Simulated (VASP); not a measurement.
# A VASP study of Fe2As (PBEsol): structure first, properties next, part 2 of 10

Aim: relax Fe2As, then compute properties on the relaxed cell. A warning ahead: between some runs the electronic state changes, as is said there, so values from before and after such a change belong to different solutions. The start is a cell from a database of measured crystal structures.

VASP 6.6.1, plane waves and PAW; the level of theory is named at each step.

Still holding for the runs below: The k-mesh is coarse for a metal.

So far, largest spin moment in the PAW sphere (μB): step 2 (magnetic start: ferromagnetic) 2.37.

The database entry behind the starting cell is an old determination (1935), so it need not match the best structure at ambient conditions.

## (3) Magnetic start: antiferromagnetic within the cell

This step: PBEsol, spin-polarised from an antiferromagnetic start; plane waves and PAW (Fe, As) (VASP 6.6.1).

Next, a pattern with opposite moments.

The input, INCAR:

```
SYSTEM = Fe2As
PREC = Accurate
ENCUT = 400
EDIFF = 1E-06
NELM = 100
ISMEAR = 1
SIGMA = 0.2
LREAL = .FALSE.
ALGO = Normal
GGA = PS
NBANDS = 30
ISPIN = 2
MAGMOM = 3 -3 3 -3 0 0
LASPH = .TRUE.
LMAXMIX = 4
LORBIT = 11
LWAVE = .FALSE.
LCHARG = .FALSE.
KPAR = 8
ISIF = 2
```

The input, POSCAR:

```
Fe2As
1.0
    3.6270000000      0.0000000000      0.0000000000
    0.0000000000      3.6270000000      0.0000000000
    0.0000000000      0.0000000000      5.9730000000
Fe As
4 2
Direct
    0.0000000000      0.0000000000      0.0000000000
    0.5000000000      0.5000000000      0.0000000000
    0.0000000000      0.5000000000      0.3300000000
    0.5000000000      0.0000000000      0.6700000000
    0.0000000000      0.5000000000      0.7350000000
    0.5000000000      0.0000000000      0.2650000000
```

The input, KPOINTS:

```
Automatic mesh
0
Gamma
6 6 4
0 0 0
```

PAW data sets: Fe and As (PBE family, release 64).

On the command line:

```bash
$ mpirun -np 8 vasp_std
```

Log:

```text
[banner, memory and clock lines left out]
running    8 mpi-ranks, on    1 nodes
 distrk:  each k-point on    1 cores,    8 groups
 distr:  one band on    1 cores,    1 groups

 POSCAR found type information on POSCAR FeAs
 POSCAR found :  2 types and       6 ions
 [... a notice as in an earlier step ...]

 [... a notice as in an earlier step ...]

 LDA part: xc-table for (Slater+PW92), standard interpolation
 POSCAR, INCAR and KPOINTS ok, starting setup
 FFT: planning ... GRIDC
 FFT: planning ... GRID_SOFT
 FFT: planning ... GRID
 WAVECAR not read
 entering main loop
       N       E                     dE             d eps       ncg     rms          rms(c)
DAV:   1     0.285628724207E+03    0.28563E+03   -0.14958E+04  5760   0.130E+03
DAV:   2    -0.279161117098E+02   -0.31354E+03   -0.30176E+03  5760   0.337E+02
DAV:   3    -0.504114142766E+02   -0.22495E+02   -0.20776E+02  6774   0.110E+02
DAV:   4    -0.514183414537E+02   -0.10069E+01   -0.99551E+00  7352   0.229E+01
DAV:   5    -0.514454428983E+02   -0.27101E-01   -0.27090E-01  7208   0.336E+00    0.259E+01
DAV:   6    -0.728036961244E+02   -0.21358E+02   -0.19256E+02  8742   0.166E+02    0.673E+01
DAV:   7    -0.491384703139E+02    0.23665E+02   -0.78309E+01  7992   0.137E+02    0.225E+01
DAV:   8    -0.463054544795E+02    0.28330E+01   -0.27054E+01  8586   0.736E+01    0.126E+01
DAV:   9    -0.464276218342E+02   -0.12217E+00   -0.11256E+01  7710   0.360E+01    0.920E+00
DAV:  10    -0.460569418671E+02    0.37068E+00   -0.10365E+00  8642   0.152E+01    0.218E+00
DAV:  11    -0.460374740970E+02    0.19468E-01   -0.16802E-01  8848   0.466E+00    0.879E-01
DAV:  12    -0.460375227131E+02   -0.48616E-04   -0.29013E-02  7298   0.175E+00    0.441E-01
DAV:  13    -0.460374867359E+02    0.35977E-04   -0.33994E-03  8888   0.772E-01    0.178E-01
DAV:  14    -0.460375823037E+02   -0.95568E-04   -0.84034E-04  8280   0.294E-01    0.112E-01
DAV:  15    -0.460376780686E+02   -0.95765E-04   -0.50083E-04  9612   0.209E-01    0.959E-02
DAV:  16    -0.460377686861E+02   -0.90617E-04   -0.29205E-04  9058   0.184E-01    0.821E-02
DAV:  17    -0.460379396968E+02   -0.17101E-03   -0.11824E-03  9248   0.422E-01    0.733E-02
DAV:  18    -0.460381182055E+02   -0.17851E-03   -0.19911E-03  8978   0.538E-01    0.567E-02
DAV:  19    -0.460383145643E+02   -0.19636E-03   -0.44017E-03  9090   0.791E-01    0.464E-02
DAV:  20    -0.460384626016E+02   -0.14804E-03   -0.13319E-02  8998   0.139E+00    0.342E-02
DAV:  21    -0.460385905562E+02   -0.12795E-03   -0.69829E-04  8744   0.214E-01    0.227E-02
DAV:  22    -0.460386233125E+02   -0.32756E-04   -0.79181E-04 10122   0.327E-01    0.159E-02
DAV:  23    -0.460386484219E+02   -0.25109E-04   -0.25004E-03  8988   0.595E-01    0.156E-02
DAV:  24    -0.460386760760E+02   -0.27654E-04   -0.86136E-04  8970   0.322E-01    0.124E-02
DAV:  25    -0.460386823922E+02   -0.63162E-05   -0.16227E-03  9220   0.484E-01    0.136E-02
DAV:  26    -0.460386982522E+02   -0.15860E-04   -0.27489E-04  8818   0.165E-01    0.832E-03
DAV:  27    -0.460386549381E+02    0.43314E-04   -0.63204E-03  9256   0.965E-01    0.211E-02
DAV:  28    -0.460386986286E+02   -0.43690E-04   -0.50499E-04  8760   0.196E-01    0.769E-03
DAV:  29    -0.460387023369E+02   -0.37083E-05   -0.72405E-05  9440   0.943E-02    0.454E-03
DAV:  30    -0.460387033372E+02   -0.10003E-05   -0.37859E-04  9008   0.248E-01    0.450E-03
DAV:  31    -0.460387052920E+02   -0.19548E-05   -0.47412E-05  8772   0.673E-02    0.278E-03
DAV:  32    -0.460387038813E+02    0.14107E-05   -0.27385E-04  9108   0.200E-01    0.423E-03
DAV:  33    -0.460387053250E+02   -0.14437E-05   -0.96291E-05  8852   0.105E-01    0.270E-03
DAV:  34    -0.460387062123E+02   -0.88723E-06   -0.97372E-06  6056   0.406E-02
   1 F= -.46038706E+02 E0= -.46041913E+02  d E =0.962112E-02  mag=     0.0000
```

Run time: 35 s. Hardware: 8 MPI ranks of Intel Xeon 6975P-C (Granite Rapids), shared host; peak memory 2.1 GiB.

Parts of OUTCAR (step 3):

```text
 Found     48 irreducible k-points:

   k-points           NKPTS =     48   k-points in BZ     NKDIM =     48   number of bands    NBANDS=     30

   NELECT =      42.0000    total number of electrons

 E-fermi :   6.8567

 spin component 1
 k-point     1 :       0.0000    0.0000    0.0000
  band No.  band energies     occupation
    ...
     16       5.1983      1.00000
     17       6.0771      1.00000
     18       6.5106      1.01724
     19       6.5557      1.02744
     20       6.6273      1.03442
     21       7.0273     -0.00239
     22       7.0777     -0.03288
     23       7.1228     -0.03396
     24       7.2010     -0.01761
     25       7.9354     -0.00000
    ...

 k-point     2 :       0.1667    0.0000    0.0000
  band No.  band energies     occupation
    ...
     16       5.4881      1.00000
     17       5.9389      1.00000
     18       6.4322      1.00528
     19       6.5776      1.03194
     20       6.6620      1.02213
     21       6.9290      0.21499
     22       6.9811      0.07026
     23       7.2064     -0.01648
     24       7.2153     -0.01470
     25       7.8536     -0.00000
    ...

 k-point     3 :       0.0000    0.1667    0.0000
  band No.  band energies     occupation
    ...
     16       5.5169      1.00000
     17       5.9252      1.00000
     18       6.5158      1.01836
     19       6.5464      1.02531
     20       6.6423      1.03108
     21       6.8725      0.43336
     22       7.0074      0.02279
     23       7.1643     -0.02593
     24       7.2362     -0.01096
     25       7.8635     -0.00000
    ...

 k-point     4 :       0.3333    0.0000    0.0000
  band No.  band energies     occupation
    ...
     17       6.0136      1.00000
     18       6.1660      1.00001
     19       6.3495      1.00099
     20       6.4987      1.01482
     21       6.7829      0.79000
     22       6.8582      0.49368
     23       7.2183     -0.01412
     24       7.3151     -0.00279
     25       7.9147     -0.00000
     26       8.5308     -0.00000
    ...

  Total       -4.4179919     -4.7118939     -8.3562905      0.0000000      0.0000000      0.0000000
  in kB      -90.0840442    -96.0767840   -170.3870113      0.0000000      0.0000000      0.0000000
  external PRESSURE =    -118.8492798 kB  Pullay stress =       0.0000000 kB

 POSITION                                       TOTAL-FORCE (eV/Angst)
 -----------------------------------------------------------------------------------
      0.00000      0.00000      0.00000         0.000000      0.000000      0.030854
      1.81350      1.81350      0.00000         0.000000      0.000000     -0.030854
      0.00000      1.81350      1.97109         0.000000      0.000000     -0.167610
      1.81350      0.00000      4.00191         0.000000      0.000000      0.167610
      0.00000      1.81350      4.39015         0.000000      0.000000      0.560539
      1.81350      0.00000      1.58285         0.000000      0.000000     -0.560539
 -----------------------------------------------------------------------------------
    total drift:                                0.000000     -0.000000     -0.000000

  FREE ENERGIE OF THE ION-ELECTRON SYSTEM (eV)
  ---------------------------------------------------
  free  energy   TOTEN  =       -46.0387062123 eV

  energy  without entropy=      -46.0483273357  energy(sigma->0) =      -46.04191325

 total charge
# of ion       s       p       d       tot
------------------------------------------
    1        0.414   0.559   6.471   7.444
    2        0.414   0.559   6.471   7.444
    3        0.359   0.398   6.297   7.055
    4        0.359   0.398   6.297   7.055
    5        1.176   1.562   0.118   2.856
    6        1.176   1.562   0.118   2.856
--------------------------------------------------
tot          3.898   5.038  25.772  34.709

 magnetization (x)
# of ion       s       p       d       tot
------------------------------------------
    1        0.002   0.003   0.232   0.237
    2       -0.002  -0.003  -0.232  -0.237
    3        0.023   0.031   2.247   2.301
    4       -0.023  -0.031  -2.247  -2.301
    5       -0.010  -0.008   0.000  -0.017
    6        0.010   0.008  -0.000   0.017
--------------------------------------------------
tot          0.000   0.000   0.000   0.000

[... 7 parts as in an earlier step ...]

[... 5 further parts left out ...]
```

At this level the cell is under a tension of 11.9 GPa, so at these settings it is away from equilibrium.

Numbers from this step:

```yaml
scf_cycles: 34
bands: 30
irreducible_k_points: 48
symmetry_operations: 8
free_energy_toten: -46.04 eV
energy_at_zero_smearing: -46.04 eV
fermi_energy: 6.857 eV
pressure: -11.88 GPa
```

Spin moment in the PAW sphere by atom:

```csv
atom,spin moment in the PAW sphere (μB)
Fe1,0.24
Fe2,-0.24
Fe3,2.30
Fe4,-2.30
As5,-0.02
As6,0.02
```

Force by atom:

```csv
atom,x (eV/Å),y (eV/Å),z (eV/Å),size
Fe1,0.000,0.000,0.031,0.031
Fe2,0.000,0.000,-0.031,0.031
Fe3,0.000,0.000,-0.168,0.168
Fe4,0.000,0.000,0.168,0.168
As5,0.000,0.000,0.561,0.561
As6,0.000,0.000,-0.561,0.561
```

The energy lies +73.4 meV an atom from the first pattern. The run ends antiferromagnetic with a largest moment of 2.30 μB, and the mesh shows no gap.

[end of part 2 of 10]

[Lines on the potential files, build, host, timing and source positions are cut from VASP's logs without a mark.]

[Logs are printed without paths, hosts, clocks, repeated set-up lines and the standing remarks that a program may print on its own settings, such as how far it seeks lower states.]

[Hosts, paths, dates, database ids (printed as entryN), source tags and the programs' standing remarks are cut or masked in the printed files.]

[A measured line is paired with the nearest computed mode of its activity, which favours agreement.]

[In band tables of VASP the shares of atoms and orbitals are scaled to a sum of 1 inside the atoms' spheres.]
